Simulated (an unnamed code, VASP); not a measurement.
# Cross-check of H2CO (liquid dimethyl carbonate at 320 K) between VASP and the unnamed code, part 2 of 2

One calculation is typed for both programs; each brings its own data sets. How far apart do they land? The cell is taken from a series of runs on this material, whose earlier steps may have relaxed, scaled, displaced or heated it; both programs get it as it stands.

VASP 6.6.1 and the unnamed code.

So far. Step 2 (unnamed code: single point, PBE): The run ends at a pressure of 1.20 GPa, with forces up to 3.7 eV/Å.

**3. VASP: single point, PBE**

Level of this step: PBE; plane waves and PAW (C, O, H) (VASP).

The same cell, functional, mesh and smearing now go to VASP, with its own data sets.

Lines of VASP's logs that name or quote its potential files are left out.

INCAR reads:

```
SYSTEM = H2CO
PREC = Accurate
ENCUT = 600
EDIFF = 1E-06
NELM = 120
ISMEAR = -1
SIGMA = 0.05
LREAL = Auto
ALGO = Normal
GGA = PE
NBANDS = 184
LORBIT = 11
LWAVE = .FALSE.
LCHARG = .FALSE.
ISIF = 2
LASPH = .TRUE.
GGA_COMPAT = .FALSE.
EFERMI = MIDGAP
NCORE = 2
```

POSCAR reads:

```
H2CO
1.0
    9.9279800000      0.0000000000      0.0000000000
    0.0000000000      9.9279800000      0.0000000000
    0.0000000000      0.0000000000      9.9279800000
C O H
21 21 42
Direct
    0.0986000000      0.3475700000      0.1624000000
    0.9649700000      0.4280400000      0.3350000000
    0.8748600000      0.5533200000      0.5120200000
    0.0152100000      0.8284000000      0.7204900000
    0.1526600000      0.6737300000      0.8340700000
    0.3107600000      0.5397300000      0.9555100000
    0.7303900000      0.0323000000      0.3858200000
    0.6550000000      0.9002500000      0.5629000000
    0.5333600000      0.7597000000      0.7126500000
    0.3351700000      0.5857300000      0.4469500000
    0.4830300000      0.6489200000      0.2838900000
    0.6756700000      0.6995000000      0.1522500000
    0.3601800000      0.0199100000      0.9260300000
    0.2141800000      0.9583100000      0.0970800000
    0.0853500000      0.8640500000      0.2593100000
    0.6008900000      0.3132200000      0.6623600000
    0.6483800000      0.3196000000      0.8850800000
    0.6971900000      0.3262600000      0.1148700000
    0.3209100000      0.0989900000      0.4594000000
    0.1561300000      0.1782500000      0.6017300000
    0.0088300000      0.2693500000      0.7426000000
    0.0723500000      0.3460700000      0.2971000000
    0.8944100000      0.4851900000      0.2548900000
    0.9642400000      0.4434600000      0.4702300000
    0.1339300000      0.7393400000      0.7152200000
    0.0842500000      0.6921600000      0.9350400000
    0.2721800000      0.6008400000      0.8331700000
    0.6470100000      0.0187800000      0.5017400000
    0.7313000000      0.8117700000      0.5291700000
    0.5614400000      0.8883400000      0.6654800000
    0.4343400000      0.6823200000      0.4046300000
    0.4516800000      0.5470400000      0.2186500000
    0.5773700000      0.7426100000      0.2485600000
    0.3282100000      0.9295800000      0.0254700000
    0.1356200000      0.0477700000      0.0771000000
    0.2137900000      0.8572000000      0.1940200000
    0.5804100000      0.3789800000      0.7860500000
    0.7467300000      0.2416000000      0.8676600000
    0.5993000000      0.3602400000      0.0109700000
    0.2784100000      0.2031300000      0.5524800000
    0.0778500000      0.0919200000      0.5676600000
    0.1435500000      0.2661500000      0.7055000000
    0.0869600000      0.4483900000      0.1156900000
    0.1909300000      0.2982300000      0.1297100000
    0.0188400000      0.2904700000      0.1100500000
    0.7792600000      0.5335800000      0.4658000000
    0.9154400000      0.6495000000      0.4844400000
    0.8645100000      0.5546300000      0.6164800000
    0.9212400000      0.7733700000      0.7331800000
    0.0275000000      0.8984600000      0.8033100000
    0.0032800000      0.8778200000      0.6139500000
    0.2485800000      0.5613000000      0.0463700000
    0.4157300000      0.5522800000      0.9675700000
    0.2823500000      0.4274900000      0.9501000000
    0.8411500000      0.0175400000      0.4102500000
    0.7132000000      0.9533600000      0.3070300000
    0.7251900000      0.1370800000      0.3310200000
    0.4420700000      0.7291000000      0.6710300000
    0.5189000000      0.7570100000      0.8165700000
    0.6186200000      0.6955600000      0.6870500000
    0.2611200000      0.5628800000      0.3679800000
    0.3865300000      0.4929500000      0.4825000000
    0.2884700000      0.6263100000      0.5397200000
    0.6661300000      0.7677200000      0.0646100000
    0.6560400000      0.5943300000      0.1289100000
    0.7706200000      0.7106800000      0.2009000000
    0.2771800000      0.0762900000      0.8938900000
    0.4237800000      0.0856500000      0.9774600000
    0.4213000000      0.9837300000      0.8416100000
    0.0778100000      0.7695100000      0.3248200000
    0.0061300000      0.8492600000      0.1826800000
    0.0716500000      0.9508800000      0.3274200000
    0.5435000000      0.3622500000      0.5878300000
    0.7052300000      0.3253300000      0.6384600000
    0.5767500000      0.2092300000      0.6624000000
    0.7957800000      0.3784400000      0.0857600000
    0.7041000000      0.2124200000      0.1087200000
    0.6612500000      0.3594700000      0.2188600000
    0.2557600000      0.1052800000      0.3704800000
    0.4190800000      0.1355000000      0.4403500000
    0.3079700000      0.9987200000      0.4969300000
    0.9950700000      0.3352800000      0.8281100000
    0.9766000000      0.1751200000      0.7782400000
    0.9439600000      0.2946100000      0.6542300000
```

KPOINTS reads:

```
Automatic mesh
0
Gamma
1 1 1
0 0 0
```

Potentials, in the order of the species: C, O and H (PBE family, release 64).

Started as:

```bash
$ mpirun -np 8 vasp_gam
```

Numbers of over 12 decimals in the logs are rounded to 6 here.

Output:

```text
[banner, memory and clock lines left out]
running    8 mpi-ranks, on    1 nodes
[...]
LDA part: xc-table for (Slater+PW92), standard interpolation
 POSCAR, INCAR and KPOINTS ok, starting setup
[...]
entering main loop
       N       E                     dE             d eps       ncg     rms          rms(c)
DAV:   1     0.216792007683E+04    0.21679E+04   -0.14553E+05   376   0.142E+03
DAV:   2    -0.273199507915E+03   -0.24411E+04   -0.23284E+04   464   0.321E+02
DAV:   3    -0.516718882757E+03   -0.24352E+03   -0.24140E+03   464   0.106E+02
DAV:   4    -0.522207932721E+03   -0.54890E+01   -0.54687E+01   464   0.173E+01
[...]
DAV:  18    -0.482363935319E+03    0.27712E-05   -0.43357E-06   424   0.837E-03    0.260E-03
DAV:  19    -0.482363934282E+03    0.10371E-05   -0.12651E-06   320   0.451E-03    0.138E-03
DAV:  20    -0.482363934041E+03    0.24094E-06   -0.42193E-07   312   0.251E-03
   1 F= -.48236393E+03 E0= -.48236393E+03  d E =0.000000E+00
```

Parts of OUTCAR (step 3):

```text
  FREE ENERGIE OF THE ION-ELECTRON SYSTEM (eV)
  ---------------------------------------------------
  free  energy   TOTEN  =      -482.3639340408 eV

  energy  without entropy=     -482.3639340408  energy(sigma->0) =     -482.36393404

[... 1 further part left out ...]
```

The run ends at a pressure of 1.49 GPa, with forces up to 3.8 eV/Å.

**4. Side by side**

Known differences besides the potentials themselves: the cutoff is 420 eV in the unnamed code and 600 eV in VASP (PREC = Accurate, projectors in real space). Total energies have different zeros and are not compared.

The two programs side by side:

| quantity | unnamed code | VASP | difference |
| --- | --- | --- | --- |
| pressure (GPa) | 1.20 | 1.49 | -0.28 |
| gap on the k mesh (eV) | 5.449 | 5.450 | -0.001 |

Forces on 10 of the 84 atoms, those with the largest forces and the largest differences (eV/Å; atoms numbered as in POSCAR):

| atom | unnamed code x, y, z | VASP x, y, z |
| --- | --- | --- |
| C1 | -1.350, 0.043, -3.432 | -1.282, 0.020, -3.584 |
| C6 | -2.264, -2.712, 0.863 | -2.193, -2.772, 0.961 |
| C7 | 2.256, 0.590, -1.936 | 2.306, 0.638, -2.033 |
| C14 | 2.181, -2.214, -0.005 | 2.436, -2.505, 0.066 |
| O22 | -0.720, 0.668, 3.246 | -0.682, 0.616, 3.346 |
| O23 | -0.545, 0.415, -0.163 | -0.849, 0.658, -0.513 |
| O30 | 0.827, 2.790, -1.263 | 0.792, 2.878, -1.234 |
| O35 | -0.457, 0.247, 0.144 | -0.808, 0.646, 0.054 |
| O38 | -2.353, 1.564, 0.576 | -2.072, 1.343, 0.528 |
| O41 | -0.425, -0.176, -0.452 | -0.746, -0.531, -0.592 |

The forces differ by 105 meV/Å r.m.s., which is 10.7 % of the r.m.s. force of 0.986 eV/Å (both taken over all components). A gap on the mesh is an upper bound, since the band edges may lie between its points.

**5. Outcome**

* r.m.s. force difference (single point, PBE): 11 % of the r.m.s. force

The r.m.s. force difference is 11 % of the r.m.s. force (single point, PBE), beyond the 3 % picked in this series as the mark of a large difference. What causes the difference of the single point, PBE pair stays open here. Such differences can come from data sets, numerical settings and the points named under the comparisons, not from the functional's error against experiment.

[Lines on the potential files, build, host, timing and source positions are cut from VASP's logs without a mark.]

[Logs are printed without paths, hosts, clocks, repeated set-up lines and the standing remarks that a program may print on its own settings, such as how far it seeks lower states.]

[Hosts, paths, dates, database ids (printed as entryN), source tags and the programs' standing remarks are cut or masked in the printed files.]

[VASP runs that did not converge can be left out without a line of their own.]
